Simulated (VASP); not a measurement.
Input:

```xyz
6
Lattice="4.6397 0.0000 0.0000 0.0000 4.6397 0.0000 0.0000 0.0000 3.0938" Properties=species:S:1:pos:R:3 pbc="T T T"
Zn     0.0000     0.0000     0.0000
Zn     2.3198     2.3198     1.5469
F      1.4069     1.4069     0.0000
F      3.7267     0.9130     1.5469
F      0.9130     3.7267     1.5469
F      3.2328     3.2328     0.0000
```

All values below come from LDA (Ceperley-Alder, Perdew-Zunger), VASP's LDA PAW potentials (set 64) (plane waves; VASP). Numerical set-up: 520 eV cut-off, 5×5×7 Γ-centred mesh, Gaussian smearing of 0.010 eV, potentials Zn F.

### Question
Give the electronic dielectric tensor ε∞ (DFPT, local fields included).

### Answer

```
2.55  0.00  0.00
0.00  2.55  0.00
0.00  0.00  2.65
```

### Question
Give the Born effective charges.

### Answer

```tsv
atom	Z*xx	Z*yy	Z*zz	mean
Zn1	2.21	2.21	2.39	2.27
Zn2	2.21	2.21	2.39	2.27
F3	-1.10	-1.10	-1.20	-1.13
F4	-1.10	-1.10	-1.20	-1.13
F5	-1.10	-1.10	-1.20	-1.13
F6	-1.10	-1.10	-1.20	-1.13
```

The compound is ZnF2 in the rutile structure. It was relaxed first.
